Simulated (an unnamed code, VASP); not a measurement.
# Cross-check of SnS2 between VASP and the unnamed code

Wanted: the spread between two codes on one cell, functional and k mesh.

Method: plane waves, with VASP 6.6.1 beside it; G0W0 gap at PBE, in the unnamed code.

In doubt: GW ran without a cut-off Coulomb interaction for the vacuum, so the values of those runs are not to be relied on.

## 1. Set-up

The cell holds 3 atoms: 1 Sn and 2 S. Cell: a = 3.623 Å, b = 3.623 Å, c = 18.000 Å, α = 90.0°, β = 90.0°, γ = 120.0°. Vacuum lies along c.

## 2. VASP: G0W0 gap, PBE

Quasiparticle shifts depend on high empty states and on the cores, so they are the hardest test of two PAW sets.

Lines of VASP's logs that name or quote its potential files are left out.

The run reads the wave functions of an earlier VASP run, which isn't shown here.

INCAR reads:

```
SYSTEM = SnS2
PREC = Accurate
ENCUT = 300
ISMEAR = 0
SIGMA = 0.01
LREAL = .FALSE.
GGA = PE
NBANDS = 400
ALGO = EVGW0
NELMGW = 1
ENCUTGW = 90
NOMEGA = 48
PRECFOCK = Fast
NBANDSGW = 24
LWAVE = .FALSE.
LCHARG = .FALSE.
```

POSCAR reads:

```
SnS2
1.0
    3.6225534800      0.0000000000      0.0000000000
   -1.8112767400      3.1372233402      0.0000000000
    0.0000000000      0.0000000000     18.0000000000
Sn S
1 2
Direct
    0.0000000000      0.0000000000      0.5000000000
    0.3333333333      0.6666666667      0.5836021016
    0.6666666667      0.3333333333      0.4163978984
```

KPOINTS reads:

```
Automatic mesh
0
Gamma
9 9 1
0 0 0
```

Potentials, in the order of the species: Sn_d_GW and S_GW (PBE family, release 64).

Started as:

```sh
$ mpirun -np 8 vasp_std
```

Numbers of over 12 decimals in the logs are rounded to 6 here.

The log of the run:

```text
[banner, memory and clock lines left out]
running    8 mpi-ranks, on    1 nodes
 distrk:  each k-point on    8 cores,    1 groups
 distr:  one band on    1 cores,    8 groups

 POSCAR found type information on POSCAR SnS
 POSCAR found :  2 types and       3 ions
|                                                                             |
|           W    W    AA    RRRRR   N    N  II  N    N   GGGG   !!!           |
|           W    W   A  A   R    R  NN   N  II  NN   N  G    G  !!!           |
|           W    W  A    A  R    R  N N  N  II  N N  N  G       !!!           |
|           W WW W  AAAAAA  RRRRR   N  N N  II  N  N N  G  GGG   !            |
|           WW  WW  A    A  R   R   N   NN  II  N   NN  G    G                |
|           W    W  A    A  R    R  N    N  II  N    N   GGGG   !!!           |
|                                                                             |
|     For optimal performance we recommend to set                             |
|       NCORE = 2 up to number-of-cores-per-socket                            |
|     NCORE specifies how many cores store one orbital (NPAR=cpu/NCORE).      |
|     This setting can greatly improve the performance of VASP for DFT.       |
|     The default, NCORE=1 might be grossly inefficient on modern             |
|     multi-core architectures or massively parallel machines. Do your        |
|     Unfortunately you need to use the default for GW and RPA                |
|     calculations (for HF NCORE is supported but not extensively tested      |
|     yet).                                                                   |
|                                                                             |

|                                                                             |
|           W    W    AA    RRRRR   N    N  II  N    N   GGGG   !!!           |
|           W    W   A  A   R    R  NN   N  II  NN   N  G    G  !!!           |
|           W    W  A    A  R    R  N N  N  II  N N  N  G       !!!           |
|           W WW W  AAAAAA  RRRRR   N  N N  II  N  N N  G  GGG   !            |
|           WW  WW  A    A  R   R   N   NN  II  N   NN  G    G                |
|           W    W  A    A  R    R  N    N  II  N    N   GGGG   !!!           |
|                                                                             |
|     The default for ENCUTGWSOFT is different in this version of VASP.       |
|     please manually set ENCUTGWSOFT =90 in the INCAR file.                  |
|                                                                             |

 LDA part: xc-table for (Slater+PW92), standard interpolation
 found WAVECAR, reading the header
 POSCAR, INCAR and KPOINTS ok, starting setup
 FFT: planning ... GRIDC
 FFT: planning ... GRID_SOFT
 FFT: planning ... GRID
 reading WAVECAR
 the WAVECAR file was read successfully
 initial charge from wavefunction

 The Fermi energy was updated, please check that it is located mid-gap
 values below the HOMO (VB) or above the LUMO (CB) will cause erroneous energies
 E-fermi :  -2.4467

 calculate exact exchange contribution
 the WAVEDER file was read successfully
energies w=
    0.000    0.000    0.714    0.000    1.425    0.000    2.131    0.000
    2.829    0.000    3.518    0.000    4.195    0.000    4.862    0.000
    5.516    0.000    6.158    0.000    6.789    0.000    7.409    0.000
    8.021    0.000    8.625    0.000    9.223    0.000    9.817    0.000
   10.409    0.000   11.002    0.000   11.597    0.000   12.197    0.000
   12.805    0.000   13.424    0.000   14.057    0.000   14.709    0.000
   15.382    0.000   16.081    0.000   16.813    0.000   17.582    0.000
   18.397    0.000   19.265    0.000   20.197    0.000   21.204    0.000
   22.302    0.000   23.509    0.000   24.848    0.000   26.347    0.000
   28.046    0.000   29.992    0.000   32.253    0.000   34.918    0.000
   38.115    0.000   42.026    0.000   46.927    0.000   53.252    0.000
   61.724    0.000   73.646    0.000   91.628    0.000  121.770    0.000
 responsefunction array rank=     408
 LDA part: xc-table for (Slater+PW92), standard interpolation

 allocating   6 responsefunctions rank=   408
 shmem allocating  48 responsefunctions rank=   408
 response function shared by NCSHMEM nodes    1
 Doing            6  frequencies on each core in blocks of           48
NQ=   1    0.0000    0.0000    0.0000,
|.........|.........|.........|.........|.........|.........|.........|.........
 performed       1045000 updates of chi_q(r,r)
 total number of BLAS operations       1214.04 Gflops
NQ=   2    0.1111    0.0000    0.0000,
|.........|.........|.........|.........|.........|.........|.........|.........
 performed       3069000 updates of chi_q(r,r)
 total number of BLAS operations       3664.98 Gflops
NQ=   3    0.2222    0.0000    0.0000,
|.........|.........|.........|.........|.........|.........|.........|.........
 performed       5093000 updates of chi_q(r,r)
 total number of BLAS operations       6040.90 Gflops
NQ=   4    0.3333    0.0000    0.0000,
|.........|.........|.........|.........|.........|.........|.........|.........
 performed       7117000 updates of chi_q(r,r)
 total number of BLAS operations       8619.47 Gflops
NQ=   5    0.4444    0.0000    0.0000,
|.........|.........|.........|.........|.........|.........|.........|.........
 performed       9141000 updates of chi_q(r,r)
 total number of BLAS operations      11263.08 Gflops
NQ=   6    0.1111    0.1111    0.0000,
|.........|.........|.........|.........|.........|.........|.........|.........
 performed      11165000 updates of chi_q(r,r)
 total number of BLAS operations      13764.68 Gflops
NQ=   7    0.2222    0.1111    0.0000,
|.........|.........|.........|.........|.........|.........|.........|.........
 performed      13535000 updates of chi_q(r,r)
 total number of BLAS operations      16738.19 Gflops
NQ=   8    0.3333    0.1111    0.0000,
|.........|.........|.........|.........|.........|.........|.........|.........
 performed      15905000 updates of chi_q(r,r)
 total number of BLAS operations      19802.49 Gflops
NQ=   9    0.4444    0.1111    0.0000,
|.........|.........|.........|.........|.........|.........|.........|.........
 performed      17929000 updates of chi_q(r,r)
 total number of BLAS operations      22342.44 Gflops
NQ=  10    0.2222    0.2222    0.0000,
|.........|.........|.........|.........|.........|.........|.........|.........
 performed      19953000 updates of chi_q(r,r)
 total number of BLAS operations      24921.01 Gflops
NQ=  11    0.3333    0.2222    0.0000,
|.........|.........|.........|.........|.........|.........|.........|.........
 performed      22323000 updates of chi_q(r,r)
 total number of BLAS operations      27894.52 Gflops
NQ=  12    0.3333    0.3333    0.0000,
|.........|.........|.........|.........|.........|.........|.........|.........
 performed      23579000 updates of chi_q(r,r)
 total number of BLAS operations      29494.97 Gflops
 resolving degeneracies of screened two electron integrals

 calculate QP shifts <psi_nk| G(iteration)W_0 |psi_nk>: iteration 1
 entering main loop
```

Hardware: 8 MPI ranks of AMD EPYC 7R43 (Zen 3), shared host.

Parts of OUTCAR (step 2):

```text
ion  position               nearest neighbor table
   1  0.000  0.000  0.500-   2 2.58   3 2.58   2 2.58   3 2.58   3 2.58   2 2.58
   2  0.333  0.667  0.584-   1 2.58   1 2.58   1 2.58
   3  0.667  0.333  0.416-   1 2.58   1 2.58   1 2.58

  LATTYP: Found a hexagonal cell.
 ALAT       =     3.6225534800
 C/A-ratio  =     4.9688707425

 Subroutine GETGRP returns: Found 12 space group operations
 (whereof 12 operations were pure point group operations)

The static configuration has the point symmetry D_3d.

 Found     12 irreducible k-points:

   k-points           NKPTS =     12   k-points in BZ     NKDIM =     81   number of bands    NBANDS=    400

   dimension x,y,z NGX =    20 NGY =   20 NGZ =  108
   dimension x,y,z NGXF=    40 NGYF=   40 NGZF=  216

   ENCUT  =  300.0 eV  22.05 Ry    4.70 a.u.   5.12  5.12 25.42*2*pi/ulx,y,z

   NELECT =      26.0000    total number of electrons

  energy-cutoff  :      300.00
  volume of cell :      204.57
      direct lattice vectors                 reciprocal lattice vectors
     3.622553480  0.000000000  0.000000000     0.276048375  0.159376603  0.000000000
    -1.811276740  3.137223340  0.000000000     0.000000000  0.318753207  0.000000000
     0.000000000  0.000000000 18.000000000     0.000000000  0.000000000  0.055555556

 k-points in reciprocal lattice and weights: Automatic mesh
   0.00000000  0.00000000  0.00000000       0.012
   0.11111111  0.00000000  0.00000000       0.074
   0.22222222  0.00000000  0.00000000       0.074
   0.33333333  0.00000000  0.00000000       0.074
   0.44444444  0.00000000  0.00000000       0.074
   0.11111111  0.11111111  0.00000000       0.074
   0.22222222  0.11111111  0.00000000       0.148
   0.33333333  0.11111111  0.00000000       0.148
   0.44444444  0.11111111  0.00000000       0.074
   0.22222222  0.22222222  0.00000000       0.074
   0.33333333  0.22222222  0.00000000       0.148
   0.33333333  0.33333333  0.00000000       0.025

 E-fermi :  -2.4467

 QP shifts <psi_nk| G(iteration)W_0 |psi_nk>: iteration 1
 for sc-GW calculations column KS-energies equals QP-energies in previous step
 and V_xc(KS)=  KS-energies - (<T + V_ion + V_H > + <T+V_H+V_ion>^1  + <V_x>^1)
 k-point   1 :       0.0000    0.0000    0.0000
  band No.  KS-energies  QP-energies   sigma(KS)   V_xc(KS)     V^pw_x(r,r')   Z            occupation Imag(sigma)
    ...
     10      -3.6834      -4.3164     -14.1671     -13.3086     -15.8516       0.7373       2.0000       0.0983
     11      -3.6834      -4.3164     -14.1671     -13.3086     -15.8516       0.7373       2.0000       0.0983
     12      -3.3014      -3.8823     -14.2501     -13.4588     -15.7564       0.7341       2.0000       0.0876
     13      -3.3014      -3.8823     -14.2501     -13.4588     -15.7564       0.7341       2.0000       0.0876
     14      -0.7237      -0.0218     -10.9987     -11.9015      -8.0973       0.7775       0.0000      -0.0582
     15       0.7094       1.3331      -9.6841     -10.4770      -6.1113       0.7866       0.0000      -0.0827
     16       2.2943       3.1002     -10.3293     -11.3753      -6.2942       0.7705       0.0000      -0.1401
     17       2.2943       3.1002     -10.3293     -11.3753      -6.2942       0.7705       0.0000      -0.1401
    ...

 k-point   2 :       0.1111    0.0000    0.0000
  band No.  KS-energies  QP-energies   sigma(KS)   V_xc(KS)     V^pw_x(r,r')   Z            occupation Imag(sigma)
    ...
     10      -4.2312      -5.0119     -13.3918     -12.3073     -15.5108       0.7199       2.0000       0.1298
     11      -4.0379      -4.6845     -13.9876     -13.1025     -15.7446       0.7305       2.0000       0.1107
     12      -3.8452      -4.4776     -13.8156     -12.9533     -15.4357       0.7334       2.0000       0.1039
     13      -3.2338      -3.8202     -14.2800     -13.4841     -15.7946       0.7367       2.0000       0.0860
     14      -0.3010       0.4666     -11.5840     -12.5921      -8.5958       0.7614       0.0000      -0.0710
     15       1.3108       1.9773      -9.8631     -10.7155      -6.1947       0.7819       0.0000      -0.0979
     16       2.1007       2.7842      -9.2367     -10.1094      -5.5765       0.7833       0.0000      -0.1254
     17       2.5820       3.4112     -10.4833     -11.5660      -6.3608       0.7659       0.0000      -0.1572
    ...

 k-point   3 :       0.2222    0.0000    0.0000
  band No.  KS-energies  QP-energies   sigma(KS)   V_xc(KS)     V^pw_x(r,r')   Z            occupation Imag(sigma)
    ...
     10      -4.8444      -5.5594     -13.3921     -12.3963     -15.4751       0.7180       2.0000       0.1568
     11      -4.6260      -5.2997     -13.7467     -12.8188     -15.6664       0.7260       2.0000       0.1363
     12      -4.0589      -4.8228     -13.4975     -12.4381     -15.5401       0.7210       2.0000       0.1232
     13      -3.2946      -3.8956     -14.2248     -13.4062     -15.7766       0.7342       2.0000       0.0880
     14      -0.4570       0.3199     -11.4503     -12.4760      -8.3502       0.7574       0.0000      -0.0758
     15       1.6362       2.2956      -9.3667     -10.2090      -5.7857       0.7828       0.0000      -0.1057
     16       2.8197       3.5037      -9.0046      -9.8843      -5.2702       0.7775       0.0000      -0.1512
     17       3.1052       3.9760     -10.7162     -11.8684      -6.4322       0.7558       0.0000      -0.1908
    ...

 k-point   4 :       0.3333    0.0000    0.0000
  band No.  KS-energies  QP-energies   sigma(KS)   V_xc(KS)     V^pw_x(r,r')   Z            occupation Imag(sigma)
    ...
     10      -5.4137      -6.1753     -13.1551     -12.0837     -15.5521       0.7108       2.0000       0.2021
     11      -5.1302      -5.8237     -13.5699     -12.6135     -15.6387       0.7250       2.0000       0.1647
     12      -3.9075      -4.6537     -13.6896     -12.6581     -15.6697       0.7234       2.0000       0.1173
     13      -3.4309      -4.0501     -14.1493     -13.3035     -15.7563       0.7320       2.0000       0.0925
     14      -1.1811      -0.4687     -10.9658     -11.8958      -8.0569       0.7661       0.0000      -0.0627
     15       1.6706       2.3453      -9.5719     -10.4390      -5.9216       0.7780       0.0000      -0.1072
     16       2.8346       3.4557      -8.4445      -9.2400      -4.7420       0.7807       0.0000      -0.1411
     17       3.3404       4.2252     -10.6952     -11.8715      -6.3800       0.7522       0.0000      -0.2043
    ...

[... 4 further parts left out ...]
```

[end of part 1 of 2]

[Lines on the potential files, build, host, timing and source positions are cut from VASP's logs without a mark.]

[Logs are printed without paths, hosts, clocks, repeated set-up lines and the standing remarks that a program may print on its own settings, such as how far it seeks lower states.]

[Hosts, paths, dates, database ids (printed as entryN), source tags and the programs' standing remarks are cut or masked in the printed files.]
